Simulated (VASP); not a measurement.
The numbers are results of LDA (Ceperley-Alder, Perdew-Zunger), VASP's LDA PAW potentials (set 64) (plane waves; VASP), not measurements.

VASP ran on this input.

### KPOINTS
```
Regular mesh
0
Gamma
 9 9 9
0 0 0
```

### POSCAR
```
CrRh3
1
    3.7147390000     0.0000000000     0.0000000000
    0.0000000000     3.7147390000     0.0000000000
    0.0000000000     0.0000000000     3.7147390000
Cr Rh
1 3
Direct
  0.0000000000   0.0000000000   0.0000000000
  0.0000000000   0.5000000000   0.5000000000
  0.5000000000   0.0000000000   0.5000000000
  0.5000000000   0.5000000000   0.0000000000
```

### INCAR
```
SYSTEM = CrRh3
PREC = Accurate
ENCUT = 300
EDIFF = 1E-6
NELM = 100
ALGO = Normal
LREAL = .FALSE.
LASPH = .TRUE.
ISMEAR = 0
SIGMA = 0.2
LMAXMIX = 4
LWAVE = .FALSE.
LCHARG = .FALSE.
ISIF = 2
ISPIN = 2
LORBIT = 11
```

POTCAR, in this order: Cr_pv Rh_pv (LDA.64 set). Program: vasp_std. The INCAR's line for the spin-polarised start is left out here.

What VASP printed:

File OSZICAR:
```
       N       E                     dE             d eps       ncg     rms          rms(c)
DAV:   1     0.551107531742E+03    0.55111E+03   -0.24683E+04  5572   0.126E+03
DAV:   2    -0.182000004373E+02   -0.56931E+03   -0.54769E+03  5515   0.453E+02
DAV:   3    -0.400304561954E+02   -0.21830E+02   -0.21261E+02  5523   0.101E+02
DAV:   4    -0.403495674737E+02   -0.31911E+00   -0.31808E+00  6632   0.115E+01
DAV:   5    -0.403553087948E+02   -0.57413E-02   -0.57326E-02  5618   0.145E+00    0.294E+01
DAV:   6    -0.607941671079E+02   -0.20439E+02   -0.18086E+02  5403   0.576E+01    0.776E+02
DAV:   7    -0.570968766927E+02    0.36973E+01   -0.37229E+00  5504   0.115E+01    0.706E+02
DAV:   8    -0.545460449987E+02    0.25508E+01   -0.15127E+00  5651   0.384E+00    0.169E+02
DAV:   9    -0.379116326099E+02    0.16634E+02   -0.48757E+01  5850   0.685E+01    0.140E+01
DAV:  10    -0.371718514563E+02    0.73978E+00   -0.64380E+00  5352   0.109E+01    0.778E+00
DAV:  11    -0.370880068269E+02    0.83845E-01   -0.36155E-01  5400   0.342E+00    0.565E+00
DAV:  12    -0.370747601542E+02    0.13247E-01   -0.43159E-02  5355   0.141E+00    0.468E+00
DAV:  13    -0.370746967191E+02    0.63435E-04   -0.13054E-02  5329   0.759E-01    0.434E+00
DAV:  14    -0.370748374647E+02   -0.14075E-03   -0.17313E-03  5403   0.220E-01    0.432E+00
DAV:  15    -0.370755221461E+02   -0.68468E-03   -0.49330E-04  6003   0.934E-02    0.434E+00
DAV:  16    -0.370731646482E+02    0.23575E-02   -0.89548E-03  5949   0.387E-01    0.433E+00
DAV:  17    -0.370731216144E+02    0.43034E-04   -0.14533E-03  5530   0.162E-01    0.440E+00
DAV:  18    -0.370731040502E+02    0.17564E-04   -0.15285E-04  5247   0.714E-02    0.454E+00
DAV:  19    -0.370730763822E+02    0.27668E-04   -0.18876E-04  5098   0.553E-02    0.483E+00
DAV:  20    -0.370730748978E+02    0.14844E-05   -0.30101E-05  4770   0.222E-02    0.531E+00
DAV:  21    -0.370730816504E+02   -0.67526E-05   -0.13271E-04  5255   0.377E-02    0.580E+00
DAV:  22    -0.370730870244E+02   -0.53740E-05   -0.10592E-05  4710   0.162E-02    0.596E+00
DAV:  23    -0.370730649869E+02    0.22037E-04   -0.24144E-06  2958   0.679E-03    0.577E+00
DAV:  24    -0.370729639619E+02    0.10102E-03   -0.37832E-05  4822   0.246E-02    0.448E+00
DAV:  25    -0.370728634635E+02    0.10050E-03   -0.10104E-04  4971   0.410E-02    0.244E+00
DAV:  26    -0.370728310467E+02    0.32417E-04   -0.32833E-05  4794   0.300E-02    0.116E+00
DAV:  27    -0.370728236560E+02    0.73908E-05   -0.80859E-06  4585   0.115E-02    0.451E-01
DAV:  28    -0.370728221085E+02    0.15475E-05   -0.32028E-06  3648   0.863E-03    0.140E-01
DAV:  29    -0.370728220357E+02    0.72816E-07   -0.20203E-07  2590   0.235E-03
   1 F= -.37072822E+02 E0= -.37018820E+02  d E =-.108003E+00  mag=     0.0000
```

OUTCAR:
```
------------------------ aborting loop because EDIFF is reached ----------------------------------------
  FORCE on cell =-STRESS in cart. coord.  units (eV):
  Direction    XX          YY          ZZ          XY          YZ          ZX
  --------------------------------------------------------------------------------------
  Total       -0.9423203     -0.9423203     -0.9423203     -0.0000000      0.0000000     -0.0000000
  in kB      -29.4526391    -29.4526391    -29.4526391     -0.0000000      0.0000000     -0.0000000
  external PRESSURE =     -29.4526391 kB  Pullay stress =       0.0000000 kB
  volume of cell :       51.26
      direct lattice vectors                 reciprocal lattice vectors
     3.714739000  0.000000000  0.000000000     0.269197917  0.000000000  0.000000000
     0.000000000  3.714739000  0.000000000     0.000000000  0.269197917  0.000000000
     0.000000000  0.000000000  3.714739000     0.000000000  0.000000000  0.269197917
 POSITION                                       TOTAL-FORCE (eV/Angst)
 -----------------------------------------------------------------------------------
      0.00000      0.00000      0.00000         0.000000      0.000000      0.000000
      0.00000      1.85737      1.85737         0.000000      0.000000      0.000000
      1.85737      0.00000      1.85737         0.000000      0.000000      0.000000
      1.85737      1.85737      0.00000         0.000000      0.000000      0.000000
 -----------------------------------------------------------------------------------
    total drift:                                0.000000     -0.000000     -0.000000
  FREE ENERGIE OF THE ION-ELECTRON SYSTEM (eV)
  ---------------------------------------------------
  free  energy   TOTEN  =       -37.0728220357 eV

  energy  without entropy=      -36.9648186548  energy(sigma->0) =      -37.01882035

 total charge

# of ion       s       p       d       tot
------------------------------------------
    1        0.379   6.327   4.127  10.833
    2        0.458   6.357   7.108  13.922
    3        0.458   6.357   7.108  13.922
    4        0.458   6.357   7.108  13.922
--------------------------------------------------
tot          1.752  25.397  25.451  52.600

 magnetization (x)

# of ion       s       p       d       tot
------------------------------------------
    1       -0.000  -0.000  -0.001  -0.001
    2        0.000   0.000   0.000   0.000
    3        0.000   0.000   0.000   0.000
    4        0.000   0.000   0.000   0.000
--------------------------------------------------
tot          0.000  -0.000  -0.001  -0.001
```
(Selected blocks of OUTCAR.)

At this cut-off the stress carries a Pulay error, which pulls relaxed volumes low. The run has a spin-polarised start. Other spin orders were not tried in this run.

The structure comes from a computed database's CrRh3 entry (Pm-3m); how it stands against other phases isn't given here. The cell was not relaxed at this level: the entry's lattice was scaled by 0.98 before the run, which makes the volume 5.9 % smaller than the entry's.
